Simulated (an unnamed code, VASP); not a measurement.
# Cross-check of RuS between VASP and the unnamed code

One calculation is typed for both programs; each brings its own data sets and cutoff. How far apart do they land? The cell is invented: As first built, before any earlier steps moved the atoms (in the runner's words): it takes the ZrS structure with some of its atoms replaced by other elements, volume scaled by an estimate. It may not be a known or stable phase. The cell is taken from a series of VASP runs on this material, whose earlier steps may have relaxed, scaled or displaced it; both programs get it as it stands.

Main program and level: unnamed code; plane waves, with VASP 6.6.1 beside it; band structure at PBEsol and band structure at PBE, spin-orbit coupling.

### 1. The structure

It takes space group Fm-3m (No. 225, cubic). Conventional cell: a = 4.901 Å, b = 4.901 Å, c = 4.901 Å, α = 90.00°, β = 90.00°, γ = 90.00°. Nearest to Ru lie 6 S at 2.45 Å. Nearest to S lie 6 Ru at 2.45 Å. As first built, before any earlier steps moved the atoms (in the runner's words): sites of the ZrS structure (space group 225) filled with other elements, volume scaled by an estimate. Farther neighbours and most contacts between anions are not listed.

### 2. VASP: band structure, PBEsol

With cell and atoms fixed, the geometry can't cause a difference; cores, projectors, grids and the points listed under the comparison can.

Lines of VASP's logs that name or quote its potential files are left out.

The input, INCAR:

```
SYSTEM = RuS
PREC = Accurate
ENCUT = 400
EDIFF = 1E-06
NELM = 100
ISMEAR = 0
SIGMA = 0.02
LREAL = .FALSE.
ALGO = Normal
GGA = PS
NBANDS = 22
LORBIT = 11
LWAVE = .FALSE.
LCHARG = .FALSE.
KPAR = 4
```

The input, POSCAR:

```
RuS
1.0
    0.0000000000      2.4502571123      2.4502571123
    2.4502571123      0.0000000000      2.4502571123
    2.4502571123      2.4502571123      0.0000000000
Ru S
1 1
Direct
    0.0000000000      0.0000000000      0.0000000000
    0.5000000000      0.5000000000      0.5000000000
```

The input, KPOINTS:

```
Automatic mesh
0
Gamma
5 5 5
0 0 0
```

The input, KPOINTS_OPT:

```
Line mode
16
Line-mode
Reciprocal
  0.00000000   0.00000000   0.00000000 GAMMA
  0.50000000   0.00000000   0.50000000 X

  0.50000000   0.00000000   0.50000000 X
  0.50000000   0.25000000   0.75000000 W

  0.50000000   0.25000000   0.75000000 W
  0.37500000   0.37500000   0.75000000 K

  0.37500000   0.37500000   0.75000000 K
  0.00000000   0.00000000   0.00000000 GAMMA

  0.00000000   0.00000000   0.00000000 GAMMA
  0.50000000   0.50000000   0.50000000 L

  0.50000000   0.50000000   0.50000000 L
  0.62500000   0.25000000   0.62500000 U

  0.62500000   0.25000000   0.62500000 U
  0.50000000   0.25000000   0.75000000 W

  0.50000000   0.25000000   0.75000000 W
  0.50000000   0.50000000   0.50000000 L

  0.50000000   0.50000000   0.50000000 L
  0.37500000   0.37500000   0.75000000 K

  0.62500000   0.25000000   0.62500000 U
  0.50000000   0.00000000   0.50000000 X
```

PAW data sets: Ru_pv and S (PBE family, release 64).

Run with:

```bash
mpirun -np 4 vasp_std
```

Numbers of over 12 decimals in the logs are rounded to 6 here.

The program printed:

```text
[banner, memory and clock lines left out]
running    4 mpi-ranks, on    1 nodes
 distrk:  each k-point on    1 cores,    4 groups
 distr:  one band on    1 cores,    1 groups

 POSCAR found type information on POSCAR RuS
 POSCAR found :  2 types and       2 ions
|                                                                             |
|               ----> ADVICE to this user running VASP <----                  |
|                                                                             |
|     You enforced a specific xc type in the INCAR file but a different       |
|     [... a line on the potential file left out ...]
|     I HOPE YOU KNOW WHAT YOU ARE DOING!                                     |
|                                                                             |

 LDA part: xc-table for (Slater+PW92), standard interpolation
 POSCAR, INCAR and KPOINTS ok, starting setup
 FFT: planning ... GRIDC
 FFT: planning ... GRID_SOFT
 FFT: planning ... GRID
 WAVECAR not read
 entering main loop
       N       E                     dE             d eps       ncg     rms          rms(c)
DAV:   1     0.143331409747E+03    0.14333E+03   -0.95007E+03   440   0.745E+02
DAV:   2    -0.976418492101E+01   -0.15310E+03   -0.14706E+03   494   0.246E+02
DAV:   3    -0.142749999204E+02   -0.45108E+01   -0.44237E+01   512   0.430E+01
DAV:   4    -0.142972839405E+02   -0.22284E-01   -0.22279E-01   500   0.335E+00
DAV:   5    -0.142974085513E+02   -0.12461E-03   -0.12461E-03   518   0.255E-01    0.157E+01
DAV:   6    -0.139822540839E+02    0.31515E+00   -0.18266E+00   488   0.107E+01    0.753E+00
DAV:   7    -0.138767409421E+02    0.10551E+00   -0.50193E-01   476   0.509E+00    0.558E+00
DAV:   8    -0.138527129711E+02    0.24028E-01   -0.69987E-02   488   0.210E+00    0.970E-01
DAV:   9    -0.138506039541E+02    0.21090E-02   -0.31601E-03   476   0.435E-01    0.344E-01
DAV:  10    -0.138500244220E+02    0.57953E-03   -0.68621E-04   536   0.226E-01    0.215E-01
DAV:  11    -0.138500098123E+02    0.14610E-04   -0.23702E-05   482   0.338E-02    0.886E-02
DAV:  12    -0.138500018024E+02    0.80099E-05   -0.16283E-06   460   0.108E-02    0.444E-02
DAV:  13    -0.138499982785E+02    0.35238E-05   -0.15678E-06   416   0.102E-02    0.182E-02
DAV:  14    -0.138499973129E+02    0.96562E-06   -0.35357E-07   274   0.478E-03
   1 F= -.13849997E+02 E0= -.13847418E+02  d E =-.515905E-02
 Start KPOINTS_OPT (optional k-point list driver)
k-point batch [1-10\160]
       N       E                     dE             ncg
DAV:   1     0.424530707160E+03   -0.10949E+04      448
DAV:   2    -0.111945141315E+04   -0.15440E+04      494
DAV:   3    -0.115373175133E+04   -0.34280E+02      518
DAV:   4    -0.115387906472E+04   -0.14731E+00      490
DAV:   5    -0.115387999026E+04   -0.92554E-03      522
DAV:   6    -0.115387999914E+04   -0.88800E-05      496
DAV:   7    -0.115387999923E+04   -0.92668E-07      452
[...]
k-point batch [151-160\160]
       N       E                     dE             ncg
DAV:   1     0.363658726897E+03   -0.71506E+04      448
DAV:   2    -0.113746873761E+04   -0.15011E+04      500
DAV:   3    -0.117509523942E+04   -0.37627E+02      536
DAV:   4    -0.117527474772E+04   -0.17951E+00      462
DAV:   5    -0.117527597356E+04   -0.12258E-02      562
DAV:   6    -0.117527598640E+04   -0.12839E-04      476
DAV:   7    -0.117527598654E+04   -0.14301E-06      482
```

From OUTCAR (step 2):

```text
ion  position               nearest neighbor table
   1  0.000  0.000  0.000-   2 2.45   2 2.45   2 2.45   2 2.45   2 2.45   2 2.45
   2  0.500  0.500  0.500-   1 2.45   1 2.45   1 2.45   1 2.45   1 2.45   1 2.45

  LATTYP: Found a face centered cubic cell.
 ALAT       =     4.9005142246

 Subroutine GETGRP returns: Found 48 space group operations
 (whereof 48 operations were pure point group operations)

The static configuration has the point symmetry O_h .

 Found     10 irreducible k-points:

   k-points           NKPTS =     10   k-points in BZ     NKDIM =     10   number of bands    NBANDS=     22

   dimension x,y,z NGX =    24 NGY =   24 NGZ =   24
   dimension x,y,z NGXF=    48 NGYF=   48 NGZF=   48

   ENCUT  =  400.0 eV  29.40 Ry    5.42 a.u.   5.65  5.65  5.65*2*pi/ulx,y,z

   NELECT =      20.0000    total number of electrons

 k-points in reciprocal lattice and weights: Automatic mesh
   0.00000000  0.00000000  0.00000000       0.008
   0.20000000  0.00000000  0.00000000       0.064
   0.40000000  0.00000000  0.00000000       0.064
   0.20000000  0.20000000  0.00000000       0.048
   0.40000000  0.20000000  0.00000000       0.192
  -0.40000000  0.20000000  0.00000000       0.192
  -0.20000000  0.20000000  0.00000000       0.096
   0.40000000  0.40000000  0.00000000       0.048
  -0.40000000  0.40000000  0.00000000       0.096
  -0.40000000  0.40000000  0.20000000       0.192

 average (electrostatic) potential at core
       1 -68.9957       2 -82.7523

 E-fermi :  10.1476

 k-point     1 :       0.0000    0.0000    0.0000
  band No.  band energies     occupation
    ...
      8       7.8125      2.00000
      9       7.8125      2.00000
     10       8.1516      2.00000
     11       8.1516      2.00000
     12       8.1516      2.00000
     13      14.4534      0.00000
     14      20.5106      0.00000
     15      21.8971      0.00000
     16      22.3706      0.00000
     17      22.3706      0.00000
    ...

 k-point     2 :       0.2000    0.0000    0.0000
  band No.  band energies     occupation
    ...
      6       5.7223      2.00000
      7       5.7223      2.00000
      8       8.2338      2.00000
      9       8.2338      2.00000
     10       8.9800      2.00000
     11      10.9336      0.00000
     12      10.9336      0.00000
     13      16.1114      0.00000
     14      19.3050      0.00000
     15      20.9653      0.00000
    ...

 k-point     3 :       0.4000    0.0000    0.0000
  band No.  band energies     occupation
    ...
      6       4.5341      2.00000
      7       4.5341      2.00000
      8       9.2642      2.00000
      9       9.2642      2.00000
     10       9.9556      2.00000
     11      13.7416      0.00000
     12      13.7416      0.00000
     13      14.3223      0.00000
     14      17.8577      0.00000
     15      17.8577      0.00000
    ...

  Total       -1.1279156     -1.1279156     -1.1279156      0.0000000     -0.0000000      0.0000000
  in kB      -61.4217564    -61.4217564    -61.4217564      0.0000000     -0.0000000      0.0000000
  external PRESSURE =     -61.4217564 kB  Pullay stress =       0.0000000 kB

  energy-cutoff  :      400.00
  volume of cell :       29.42
      direct lattice vectors                 reciprocal lattice vectors
     0.000000000  2.450257112  2.450257112    -0.204060218  0.204060218  0.204060218
     2.450257112  0.000000000  2.450257112     0.204060218 -0.204060218  0.204060218
     2.450257112  2.450257112  0.000000000     0.204060218  0.204060218 -0.204060218

 POSITION                                       TOTAL-FORCE (eV/Angst)
 -----------------------------------------------------------------------------------
      0.00000      0.00000      0.00000         0.000000      0.000000      0.000000
      2.45026      2.45026      2.45026        -0.000000     -0.000000     -0.000000
 -----------------------------------------------------------------------------------
    total drift:                                0.000000     -0.000000     -0.000000

  FREE ENERGIE OF THE ION-ELECTRON SYSTEM (eV)
  ---------------------------------------------------
  free  energy   TOTEN  =       -13.8499973129 eV

  energy  without entropy=      -13.8448382625  energy(sigma->0) =      -13.84741779

 total charge
# of ion       s       p       d       tot
------------------------------------------
    1        0.276   6.174   6.142  12.592
    2        1.307   2.317   0.000   3.624
--------------------------------------------------
tot          1.583   8.491   6.142  16.216

[... 3 further parts left out ...]
```

This run has no spin polarisation, so a moment on Ru, if there is one, isn't seen. At this level the cell is under a tension of 6.1 GPa, so at these settings it is away from equilibrium.

### 3. The unnamed code: band structure, PBEsol

The unnamed code runs on its default PAW (the set named soft_2) files.

The same cell, functional, mesh and smearing now go to the unnamed code, which takes its cutoff from its data sets.

The input, input.yaml:

```yaml
crystal:
  lattice:
    - [0.0, 2.4502571123, 2.4502571123]
    - [2.4502571123, 0.0, 2.4502571123]
    - [2.4502571123, 2.4502571123, 0.0]
  atoms:
    - { symbol: Ru, position: [0.0, 0.0, 0.0] }
    - { symbol: S, position: [0.5, 0.5, 0.5] }
hamiltonian:
  xc: pbesol
  pseudopotentials: { kind: paw }
kpoints:
  mp_grid: { grid: [5, 5, 5] }
  band_path:
    path:
      - [0.0, 0.0, 0.0]
      - [0.16667, 0.0, 0.16667]
      - [0.33333, 0.0, 0.33333]
      - [0.5, 0.0, 0.5]
      - [0.5, 0.08333, 0.58333]
      - [0.5, 0.18333, 0.68333]
      - [0.5, 0.25, 0.75]
      - [0.45, 0.3, 0.75]
      - [0.40833, 0.34167, 0.75]
      - [0.35, 0.35, 0.7]
      - [0.225, 0.225, 0.45]
      - [0.075, 0.075, 0.15]
      - [0.03333, 0.03333, 0.03333]
      - [0.23333, 0.23333, 0.23333]
      - [0.4, 0.4, 0.4]
      - [0.51667, 0.46667, 0.51667]
      - [0.55833, 0.38333, 0.55833]
      - [0.60833, 0.28333, 0.60833]
      - [0.60833, 0.25, 0.64167]
      - [0.55833, 0.25, 0.69167]
      - [0.51667, 0.25, 0.73333]
      - [0.5, 0.3, 0.7]
      - [0.5, 0.38333, 0.61667]
      - [0.5, 0.48333, 0.51667]
      - [0.475, 0.475, 0.55]
      - [0.425, 0.425, 0.65]
      - [0.38333, 0.38333, 0.73333]
      - [0.59167, 0.18333, 0.59167]
      - [0.55, 0.1, 0.55]
      - [0.5, 0.0, 0.5]
    npoints: 1
scf:
  occupations: { method: gaussian, width: 0.02 }
  n_extra_bands: 7
output:
  forces: true
  stress: true
  eigenvalues: true
  write_density: true
  write_potential: true
  elf: true
  volumetric_format: npy
```

Run with:

```bash
dft run input.yaml --threads 2 --pin off --max-ram 4608MiB --backend cpu --events-out ev --progress --plain --runs-dir out
```

The program printed:

```text
scf.n_extra_bands = 7 over 11 filled bands (N_el = 22.0): the run solves 18 bands
Engine: dft, aarch64-unknown-linux-gnu
Pseudopotentials: kind: paw
Pseudopotential: Ru, paw, valence charge 16, recommended cutoff 420 eV (normal), Ru.paw
Pseudopotential: S, paw, valence charge 6, recommended cutoff 420 eV (normal), S.paw
Functional definition: PBEsol
  exchange = pbesol_x
  correlation = pbesol_c
Crystal: 2 atoms, lattice volume = 29.422 Å³
Basis set: ecut = 420 eV, 561 PW (Γ), exchange–correlation on 48×48×48 points (8 copies of the dense FFT grid, shifted against one another)
Bands: 18, of which v1, the nominal top of the filled ones, is band 11 counted from 1 (10 counted from 0)
Symmetry: 48 space group operations
Space group: Fm-3m (ITA 225), of the structure as read, at distance tolerance 3.1e-5 Å
k-points: 10 of 125
Non-local potential: Ru, projectors of the file, l = 0: 3, l = 1: 2, l = 2: 2, l = 3: 1
Non-local potential: S, projectors of the file, l = 0: 2, l = 1: 2, l = 2: 2
PAW form: soft (Blöchl's): semilocal exchange-correlation on the pseudo side does not see the compensation charge
PAW frozen core: Ru, regenerated for the run's functional, and the local potential with it (the file was generated under x = pbe(κ = 0.804, μ = 0.219515), c = pbe(β = 0.066725))
PAW frozen core: S, regenerated for the run's functional, and the local potential with it (the file was generated under x = pbe(κ = 0.804, μ = 0.219515), c = pbe(β = 0.066725))
PAW one-centre angular grid: Ru, 590 points (default); XC on 64 Gauss nodes
PAW one-centre angular grid: S, 110 points (default); XC on 64 Gauss nodes
Initial density: superposition of atomic densities (neutral atoms: chi_scale 0, normalization atom), corrected by the library's trained network
Initial wavefunctions: pseudopotential atomic-orbital guess
Functional: x = pbesol(κ = 0.804, μ = 0.123457), c = pbesol(β = 0.046)
SCF iter   1: F=—  HF=-6700.721892 eV  |F-HF|=—  |Δ(HF+E_count)|=         —  Δρ=1.21e-2  dr2=2.47e-2  ethr=1.77e-3  ⟨swp⟩=5.5  Hψ=968  notcnv=0
preconditioner: auto → Kerker (q_TF=auto, 2.599 Å⁻¹)  [metal: Δε(μ)=0.020 eV  Ē_g=11.930 eV  σ=0.020 eV  W_gap=0.42  n_scr=14 (ndim 8)  ℏωp=25.6 eV  f_vac=0.000  D(μ)=18.57/eV (n_scr^D=608)]
SCF iter   2: F=—  HF=-6700.717774 eV  |F-HF|=—  |Δ(HF+E_count)|=   4.12e-3  Δρ=3.67e-3  dr2=4.37e-3  ethr=1.12e-4  ⟨swp⟩=1.9  Hψ=295  notcnv=0  defer=11
SCF iter   3: F=—  HF=-6700.716930 eV  |F-HF|=—  |Δ(HF+E_count)|=   8.44e-4  Δρ=1.71e-3  dr2=5.48e-4  ethr=1.99e-5  ⟨swp⟩=2.7  Hψ=303  notcnv=0  defer=15
SCF iter   4: F=—  HF=-6700.716802 eV  |F-HF|=—  |Δ(HF+E_count)|=   1.29e-4  Δρ=1.12e-3  dr2=1.22e-4  ethr=2.49e-6  ⟨swp⟩=2.5  Hψ=238  notcnv=0  defer=15
SCF iter   5: F=—  HF=-6700.716792 eV  |F-HF|=—  |Δ(HF+E_count)|=   9.23e-6  Δρ=2.68e-4  dr2=6.14e-6  ethr=5.55e-7  ⟨swp⟩=1.0  Hψ=165  notcnv=0  defer=15
SCF iter   6: F=—  HF=-6700.716782 eV  |F-HF|=—  |Δ(HF+E_count)|=   1.02e-5  Δρ=1.93e-5  dr2=6.98e-8  ethr=4.55e-10  ⟨swp⟩=9.9  Hψ=1130  notcnv=0
SCF iter   7: F=-6700.716782 eV  HF=-6700.716782 eV  |F-HF|=5.12e-10  |Δ(HF+E_count)|=   3.47e-8  Δρ=3.66e-6  dr2=1.45e-9  ethr=3.17e-10  ⟨swp⟩=5.1  Hψ=867  notcnv=0
SCF 1 converged in 7 iterations: F = -6700.716782 eV  dr2 = 1.45e-9
  greatest PAW one-centre occupation: 0.999 electrons in one spin orbital (limit 2), on the Ru atom at site 0 (counted from 0), in its partial waves of l = 0
NSCF: frozen V_eff on 30 k-points
SCF converged after 7 iterations
Free energy (F): -6700.716782 eV
Harris-Foulkes:  -6700.716782 eV  (|F-HF|=5.12e-10)
Internal energy: -6700.711520 eV  (E = F + TS)
E sigma→0 (E₀):  -6700.714151 eV
Entropy (-TS):   -0.005262 eV (-2.631 meV/atom)
Fermi energy:    15.925181 eV
--- Per-component energies (eV) ---
  E_band       = -115.685632
  E_kinetic    = 625.327601
  E_local      = -1754.678152  (includes V_loc(G=0)·N_el)
  E_nonlocal   = 377.466985
  E_hartree    = 596.057561
  E_xc         = -285.315633
  E_vxc        = -325.784434  (∫ρ·V_xc dr)
  E_paw        = -3985.554974  (= ΣΔE_a)
  E_vpaw       = -230.132005  (= ΣTr[D̂ρ^β])
  E_aug_tail   = -0.000186  (compensation charges beyond the density's cutoff)
  E_ewald      = -2274.329969
  E_core_change = 0.315245  (= ΣΔE_core)
  E_smearing   = -0.005262  (= −TS)
  E_closure    = 0.000000  (closes the sum)
  Σ components = -6700.716782   (vs F -6700.716782, Δ=0.00e0)
--- Forces (eV/Å), atoms counted from 1 ---
  atom   1  Ru    -0.00000000     0.00000000     0.00000000
  atom   2  S      0.00000000    -0.00000000    -0.00000000
  max |Σ_I F_I| component: 3.94e-30 eV/Å
--- Stress (GPa, compression-positive) ---
       -5.872094       0.000000       0.000000
        0.000000      -5.872094       0.000000
       -0.000000       0.000000      -5.872094
  P = ⅓ Tr σ = -5.8721 GPa (-58.721 kbar)
--- Band table (eV; the first three rows and the last of 10) ---
  k-point 0: bands = [... 7 lower, 13.4889, 13.5937, 13.5937, 13.9400, 13.9400, 13.9400, 20.2320, 26.2786, ... 3 higher]
  k-point 1: bands = [... 7 lower, 11.5073, 14.0095, 14.0095, 14.7583, 16.7140, 16.7140, 21.8850, 25.0158, ... 3 higher]
  k-point 2: bands = [... 7 lower, 10.3186, 15.0416, 15.0416, 15.7342, 19.5229, 19.5229, 20.0712, 23.5362, ... 3 higher]
  k-point 9: bands = [... 7 lower, 10.4826, 14.5667, 15.3307, 15.9196, 15.9403, 17.4965, 22.7498, 23.9489, ... 3 higher]
```

Wall time 1.2 s (2 threads of Arm Neoverse V1, shared host); peak memory 0.27 GiB.

Reading the cycles: dr2 is the Hartree energy of the density residual (eV), the measure of convergence; HF is the Harris–Foulkes estimate of the energy, which meets the free energy F at convergence.

### 4. Comparison

Known differences besides the potentials themselves: the data sets hold 22 valence electrons in the unnamed code (default PAW (the set named soft_2) files) and 20 in VASP; the cutoff is 420 eV in the unnamed code and 400 eV in VASP; the unnamed code makes its cores anew for this functional, VASP keeps those of its PBE data sets; VASP leaves aspherical gradient terms in its spheres out (LASPH is not set), the unnamed code keeps them. Total energies have different zeros and are not compared.

Compared:

```csv
quantity,unnamed code,VASP,difference
pressure (GPa),-5.87,-6.14,+0.27
```

Levels from 3 eV below to 2 eV above the Fermi level differ by 3 meV r.m.s. and 11 meV at most; each VASP level is matched to the nearest of the unnamed code, which flatters the figure a little.

(Part 1 of 2 ends here.)

[Lines on the potential files, build, host, timing and source positions are cut from VASP's logs without a mark.]

[Logs are printed without paths, hosts, clocks, repeated set-up lines and the standing remarks that a program may print on its own settings, such as how far it seeks lower states.]

[Hosts, paths, dates, database ids (printed as entryN), source tags and the programs' standing remarks are cut or masked in the printed files.]
